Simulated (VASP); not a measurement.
These are SCAN meta-GGA, VASP's PBE PAW potentials (set 64) (plane waves; VASP 6.6.1) values and carry that method's errors.

VASP input:

File KPOINTS:
```
Regular mesh
0
gamma
7 7 7
0 0 0
```

INCAR:
```
SYSTEM = SrF2
PREC = Accurate
ENCUT = 520
EDIFF = 1E-7
NELM = 100
ALGO = Normal
LREAL = .FALSE.
LASPH = .TRUE.
ISMEAR = -5
METAGGA = SCAN
LMIXTAU = .TRUE.
LMAXMIX = 4
LWAVE = .FALSE.
LCHARG = .FALSE.
LORBIT = 11
NEDOS = 601
ISIF = 2
LEFG = .TRUE.
```

File KPOINTS_OPT:
```
k-points along high-symmetry lines
10
Line-mode
Reciprocal
  0.000000   0.000000   0.000000 ! GAMMA
  0.500000   0.000000   0.500000 ! X

  0.500000   0.000000   0.500000 ! X
  0.625000   0.250000   0.625000 ! U

  0.375000   0.375000   0.750000 ! K
  0.000000   0.000000   0.000000 ! GAMMA

  0.000000   0.000000   0.000000 ! GAMMA
  0.500000   0.500000   0.500000 ! L

  0.500000   0.500000   0.500000 ! L
  0.500000   0.250000   0.750000 ! W

  0.500000   0.250000   0.750000 ! W
  0.500000   0.000000   0.500000 ! X
```

**POSCAR**
```
SrF2
4.0910730
  0.0000000000   0.7071068124   0.7071068124
  0.7071068124   0.0000000000   0.7071068124
  0.7071068124   0.7071068124   0.0000000000
Sr F
1 2
Cart
  0.0000000000   0.7071068124   0.7071068124
  0.3535534062   0.3535534062   0.3535534062
  1.0606602187   1.0606602187   1.0606602187
```

POTCAR, in this order: Sr_sv F (PBE.64 set). Program: vasp_std.

What does the run give for the energy per atom (σ→0), band gap (over mesh and band path)?

- energy per atom (σ→0): -13.991 eV/atom
- band gap (over mesh and band path): 7.50 eV

**OSZICAR**
```
...
DAV:  22    -0.419725309012E+02    0.11013E-05   -0.31616E-07   984   0.483E-03    0.952E-04
DAV:  23    -0.419725307194E+02    0.18173E-06   -0.21996E-08   496   0.177E-03    0.450E-04
DAV:  24    -0.419725308243E+02   -0.10485E-06   -0.20550E-09   344   0.575E-04    0.390E-04
DAV:  25    -0.419725307638E+02    0.60462E-07   -0.68466E-09   344   0.104E-03
   1 F= -.41972531E+02 E0= -.41972531E+02  d E =0.000000E+00
       N       E                     dE             ncg
       N       E                     dE             ncg
       N       E                     dE             ncg
```

The compound is SrF2 in the fluorite structure. It was relaxed first.
